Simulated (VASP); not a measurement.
Level of theory: PBEsol GGA, VASP's PBE PAW potentials (set 64) (plane waves; VASP).

A VASP calculation is set up with these files.

INCAR:
```
ISIF = 3   # ions, shape and volume
PREC = Accurate
SIGMA = 0.05   # width (eV)
ALGO = Normal   # blocked Davidson
IBRION = 2   # conjugate gradients
GGA = PS   # PBEsol
LREAL = F   # projection in real space or not
EDIFFG = -0.02
LASPH = T
EDIFF = 1E-6   # SCF stop (eV)
SYSTEM = GaN
LCHARG = F
LMAXMIX = 4   # l cut-off of mixed one-centre charges
ISMEAR = 0   # Gaussian
ENCUT = 520
LWAVE = F
NELM = 100   # most electronic steps
NSW = 60   # most ionic steps
```

### KPOINTS
```
kpoints
0
G
  7 7 4
```

**POSCAR**
```
GaN
1
    3.1825223141     0.0000000000     0.0000000000
   -1.5912611571     2.7561447570     0.0000000000
    0.0000000000     0.0000000000     5.1801441033
Ga N
2 2
Direct
  0.6666670000   0.3333330000   0.5914333105
  0.3333330000   0.6666670000   0.0914333105
  0.6666670000   0.3333330000   0.9685666895
  0.3333330000   0.6666670000   0.4685666895
```

POTCAR, in this order: Ga_d N (PBE.64 set). Program: vasp_std.

Question: Predict the energy per atom (σ→0).

Answer: 
```yaml
energy per atom (σ→0): -6.567 eV/atom
```

OSZICAR:
```
...
DAV:  14    -0.262670362510E+02    0.56343E-08   -0.13633E-06   904   0.266E-02
   1 F= -.26267036E+02 E0= -.26267036E+02  d E =-.262670E+02
       N       E                     dE             d eps       ncg     rms          rms(c)
DAV:   1    -0.262670783155E+02   -0.42059E-04   -0.16547E-02  1112   0.105E+00    0.395E-02
DAV:   2    -0.262671009813E+02   -0.22666E-04   -0.51135E-04  1228   0.244E-01    0.211E-02
DAV:   3    -0.262670941217E+02    0.68596E-05   -0.31587E-05  1598   0.647E-02    0.748E-03
DAV:   4    -0.262670933618E+02    0.75992E-06   -0.45931E-06  1196   0.223E-02
   2 F= -.26267093E+02 E0= -.26267093E+02  d E =-.571108E-04
```

The structure comes from a measured GaN entry (P6_3mc) of the Crystallography Open Database, whose conditions weren't checked. This run relaxes it. Symmetry was kept, so distortions that lower it aren't found. The start is the result of an earlier pass.
